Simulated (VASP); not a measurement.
All values below come from LDA (Ceperley-Alder, Perdew-Zunger), VASP's LDA PAW potentials (set 64) (plane waves; VASP 6.6.1).

VASP input:

### INCAR
```
SYSTEM = SrBi3
PREC = Accurate
ENCUT = 300
EDIFF = 1E-8
NELM = 100
ALGO = Normal
LREAL = .FALSE.
LASPH = .TRUE.
ISMEAR = 0
SIGMA = 0.1
LMAXMIX = 4
LWAVE = .FALSE.
LCHARG = .FALSE.
ISIF = 2
LEPSILON = .FALSE.
IBRION = 8
NSW = 1
```

File POSCAR:
```
SrBi3
1
    5.0496940000     0.0000000000     0.0000000000
    0.0000000000     5.0496940000     0.0000000000
    0.0000000000     0.0000000000     5.0496940000
Sr Bi
1 3
Direct
  0.0000000000   0.0000000000   0.0000000000
  0.5000000000   0.5000000000   0.0000000000
  0.0000000000   0.5000000000   0.5000000000
  0.5000000000   0.0000000000   0.5000000000
```

**KPOINTS**
```
K-points
0
Gamma
  5 5 5
0 0 0
```

POTCAR, in this order: Sr_sv Bi_d (LDA.64 set). Program: vasp_std.

Output

OUTCAR:
```
 ion  position               nearest neighbor table
   1  0.000  0.000  0.000-   2 3.57   3 3.57   4 3.57   3 3.57   4 3.57   2 3.57   3 3.57   3 3.57
                             2 3.57   4 3.57   4 3.57   2 3.57
   2  0.500  0.500  0.000-   1 3.57   3 3.57   4 3.57   3 3.57   4 3.57   1 3.57   4 3.57   4 3.57
                             1 3.57   3 3.57   3 3.57   1 3.57
   3  0.000  0.500  0.500-   1 3.57   2 3.57   4 3.57   1 3.57   2 3.57   1 3.57   4 3.57   1 3.57
                             2 3.57   4 3.57   2 3.57   4 3.57
   4  0.500  0.000  0.500-   1 3.57   2 3.57   3 3.57   1 3.57   2 3.57   2 3.57   3 3.57   2 3.57
                             1 3.57   3 3.57   1 3.57   3 3.57
  LATTYP: Found a simple cubic cell.
 ALAT       =     5.0496940000
 Subroutine PRICEL returns:
 Original cell was already a primitive cell.
 Subroutine GETGRP returns: Found 48 space group operations
The static configuration has the point symmetry O_h .
The dynamic configuration has the point symmetry O_h .
 Subroutine INISYM returns: Found 48 space group operations
 Subroutine IBZKPT returns following result:
 Found     10 irreducible k-points:

 Following reciprocal coordinates:
            Coordinates               Weight
  0.000000  0.000000  0.000000      1.000000
  0.200000  0.000000  0.000000      6.000000
  0.400000  0.000000  0.000000      6.000000
...
```

**OUTCAR**
```


   1 f  =    3.211636 THz    20.179305 2PiTHz  107.128649 cm-1    13.282254 meV

   2 f  =    3.211636 THz    20.179305 2PiTHz  107.128649 cm-1    13.282254 meV

   3 f  =    3.211636 THz    20.179305 2PiTHz  107.128649 cm-1    13.282254 meV

   4 f  =    1.701931 THz    10.693550 2PiTHz   56.770318 cm-1     7.038619 meV

   5 f  =    1.701931 THz    10.693550 2PiTHz   56.770318 cm-1     7.038619 meV

   6 f  =    1.701931 THz    10.693550 2PiTHz   56.770318 cm-1     7.038619 meV

   7 f  =    1.450708 THz     9.115068 2PiTHz   48.390415 cm-1     5.999644 meV

   8 f  =    1.450708 THz     9.115068 2PiTHz   48.390415 cm-1     5.999644 meV

   9 f  =    1.450708 THz     9.115068 2PiTHz   48.390415 cm-1     5.999644 meV

  10 f/i=    0.015783 THz     0.099169 2PiTHz    0.526474 cm-1     0.065274 meV

  11 f/i=    0.015783 THz     0.099169 2PiTHz    0.526474 cm-1     0.065274 meV

  12 f/i=    0.015783 THz     0.099169 2PiTHz    0.526474 cm-1     0.065274 meV

 ELASTIC MODULI CONTR FROM IONIC RELAXATION (kBar)
 Direction    XX          YY          ZZ          XY          YZ          ZX
 --------------------------------------------------------------------------------
 XX           0.0000      0.0000      0.0000      0.0000      0.0000      0.0000
 YY           0.0000      0.0000      0.0000      0.0000      0.0000      0.0000
 ZZ           0.0000      0.0000      0.0000      0.0000      0.0000      0.0000
 XY           0.0000      0.0000      0.0000      0.0000      0.0000      0.0000
 YZ           0.0000      0.0000      0.0000      0.0000      0.0000      0.0000
 ZX           0.0000      0.0000      0.0000      0.0000      0.0000      0.0000
 --------------------------------------------------------------------------------
```
(Selected blocks of OUTCAR.)

At this cut-off the stress carries a Pulay error, which pulls relaxed volumes low.

The structure comes from a computed database's SrBi3 entry (Pm-3m); how it stands against other phases isn't given here. The cell was not relaxed at this level. The run is one of a series of settings (EDIFF = 1E-8, GGA removed, IBRION = 8, LEPSILON = .FALSE., NSW = 1, POTCAR Sr_sv Bi_d (LDA.64 set) against the base run), some of them coarse on purpose. The electron count is odd and the run is not spin-polarised, which forces a metal.
